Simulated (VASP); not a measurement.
VASP runs on Li$_{3}$N (space group P6/mmm) share one base input (PBE0 hybrid, plane waves, VASP's PBE PAW potentials (set 64)) and change the settings named in each case.

File POSCAR:
```
Li3N
1.0
  3.5295940000   0.0000000000   0.0000000000
 -1.7647970000   3.0567180000   0.0000000000
  0.0000000000   0.0000000000   3.7690670000
Li N
3 1
direct
  0.0000000000   0.0000000000   0.5000000000
  0.3333330000   0.6666670000   0.0000000000
  0.6666670000   0.3333330000   0.0000000000
  0.0000000000   0.0000000000   0.0000000000
```

KPOINTS:
```
Automatic mesh
0
Gamma
6 6 5
0 0 0
```

**INCAR**
```
SYSTEM = Li3N
PREC = Accurate
ENCUT = 400
EDIFF = 1E-6
NELM = 100
ALGO = Normal
LREAL = .FALSE.
LASPH = .TRUE.
ISMEAR = 0
SIGMA = 0.01
GGA = PE
AEXX = 0.25
HFRCUT = -1
LHFCALC = .TRUE.
PRECFOCK = Fast
ISYM = 3
LWAVE = .FALSE.
LCHARG = .FALSE.
ISIF = 2
```

POTCAR, in this order: Li_sv N (PBE.64 set). Program: vasp_std.

```tsv
change	E(σ→0) (eV/atom)	pressure (GPa)
base run	-4.7245	-2.91
AEXX removed, HFRCUT removed, ISYM removed, LHFCALC removed, PRECFOCK removed	-3.8921	-1.96
HFRCUT removed, HFSCREEN = 0.2	-4.4500	-3.01
KPOINTS 3×3×3 Γ-centred mesh	-4.7256	-3.20
KPOINTS 4×4×4 Γ-centred mesh	-4.7232	-2.96
KPOINTS 5×5×4 Γ-centred mesh	-4.7228	-3.02
ENCUT = 320	-4.8167	-15.64
ENCUT = 280	-5.0815	-20.14
KPOINTS 4×4×4 Γ-centred mesh shifted by (0.5, 0.5, 0.5)	-4.7305	-3.59
EDIFF = 1E-08	-4.7245	-2.92
```
 Energies of different potentials or functionals have different zeros. A cutoff of 400 eV is still too low for Li_sv, which keeps the Li 1s electrons in the valence. All the pressures therefore carry a large negative Pulay stress, and their sign doesn't tell whether the cell is stretched or squeezed.

Left out are runs that ran out of time, are held back, or changed the cell or the kind of run, fixed moments of cells without a moment, rows past the twelfth, gaps on odd meshes, pressures of charged cells and columns that move by less than the noise.

The structure comes from a computed database's Li3N entry; how it stands against other phases isn't given here. The cell was not relaxed at this level, its lattice was scaled by up to 2.5 %.
